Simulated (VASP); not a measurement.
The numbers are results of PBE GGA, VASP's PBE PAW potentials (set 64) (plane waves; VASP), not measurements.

The input files of a VASP run:

### KPOINTS
```
Automatic
0
Gamma
  13 13 13
0 0 0
```

### POSCAR
```
VN
4.22280
  0.0000000000   0.5000000000   0.5000000000
  0.5000000000   0.0000000000   0.5000000000
  0.5000000000   0.5000000000   0.0000000000
V N
1 1
direct
  0.0000000000   0.0000000000   0.0000000000
  0.5000000000   0.5000000000   0.5000000000
```

INCAR:
```
ALGO = Normal
EDIFF = 1E-6
ENCUT = 500
GGA = PE
ISIF = 2
ISMEAR = 1
LASPH = .TRUE.
LCHARG = .FALSE.
LMAXMIX = 4
LREAL = .FALSE.
LWAVE = .FALSE.
NELM = 100
PREC = Accurate
SIGMA = 0.1
SYSTEM = VN
```

POTCAR, in this order: V_sv N (PBE.64 set). Program: vasp_std.

Task: Predict the energy per atom (σ→0), pressure, band gap (on the k-mesh).

Result: 
The energy per atom (σ→0) is -9.608 eV/atom. The band gap (on the k-mesh) is none (metal, semimetal or under 0.01 eV). The pressure is -20.08 GPa.

File OSZICAR:
```
...
DAV:   8    -0.192223814846E+02    0.18372E+00   -0.80445E-01  2339   0.129E+01    0.153E+00
DAV:   9    -0.192187620044E+02    0.36195E-02   -0.28712E-02  2309   0.196E+00    0.479E-01
DAV:  10    -0.192161572447E+02    0.26048E-02   -0.51213E-03  2989   0.103E+00    0.329E-01
DAV:  11    -0.192156447005E+02    0.51254E-03   -0.44761E-03  2209   0.939E-01    0.176E-01
DAV:  12    -0.192155540225E+02    0.90678E-04   -0.21534E-04  2184   0.221E-01    0.884E-02
DAV:  13    -0.192155285744E+02    0.25448E-04   -0.87727E-05  2254   0.129E-01    0.130E-02
DAV:  14    -0.192155284564E+02    0.11791E-06   -0.21414E-06  1607   0.175E-02
   1 F= -.19215528E+02 E0= -.19215907E+02  d E =0.113622E-02
```

The compound is VN in the rock salt structure, which distorts at low temperature. The cell was not relaxed at this level. The run is one of a series of settings (ENCUT = 500 against the base run), some of them coarse on purpose. The run is not spin-polarised, so no magnetic state was tried. VASP warned that the highest band is occupied, so more bands are needed.
